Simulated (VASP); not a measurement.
A run of VASP 6.6.1 is set up as follows.

File INCAR:

```
ALGO = Fast ; EDIFF = 1E-6
EDIFFG = -0.01 ; ENCUT = 600
GGA = PE ; IBRION = 2
ISIF = 3 ; ISMEAR = 0
LASPH = T ; LCHARG = F
LREAL = F ; LWAVE = F
NELM = 100 ; NSW = 100
PREC = Accurate ; SIGMA = 0.1
```

Contents of KPOINTS:

```
k-points
0
Gamma
  10 10 10
```

POSCAR

```
Hf3Te
1.0
    5.3032360957      0.0000000000      0.0000000000
    0.0000000000      5.3032360957      0.0000000000
    0.0000000000      0.0000000000      5.3032360957
Hf Te
3 1
Direct
    0.5000000000      0.0000000000      0.0000000000
    0.0000000000      0.5000000000      0.0000000000
    0.0000000000      0.0000000000      0.5000000000
    0.0000000000      0.0000000000      0.0000000000
```

Potentials or basis: VASP PAW PBE potentials, release 64 (Hf_pv, Te).

Command:

```console
$ cat potpaw_PBE.64/Hf_pv/POTCAR potpaw_PBE.64/Te/POTCAR > POTCAR
$ mpirun -np 1 vasp_std > vasp.out
```

Q: Predict the relaxed cell.

A: a = 5.298 Å, b = 5.298 Å, c = 5.298 Å, α = 90.00°, β = 90.00°, γ = 90.00°.

Q: What does it give for the space group after relaxing (to 0.05 Å)?

A: Pm-3m (No. 221).

Q: Predict the band gap on the k mesh.

A: None (metal or under the smearing width).

Q: Estimate the relaxed volume.

A: 37.17 Å³/atom.

Step by step:
| step | energy change (eV) | largest force (eV/Å) | pressure (GPa) | volume (Å³) |
| --- | --- | --- | --- | --- |
| 1 | 0.0000 | 0.0000 | -0.20 | 149.15 |
| 2 | 0.0001 | 0.0000 | 0.21 | 148.13 |
| 3 | -0.0003 | 0.0000 | -0.04 | 148.68 |

The run has no spin-orbit coupling, so splittings on Hf, Te are missing.

Timing: the PBE cell relaxation behind this (4 atoms in its input) took 4.7 min of wall time on one MPI rank of Intel Xeon 6975P-C (Granite Rapids). The host was shared with other jobs.
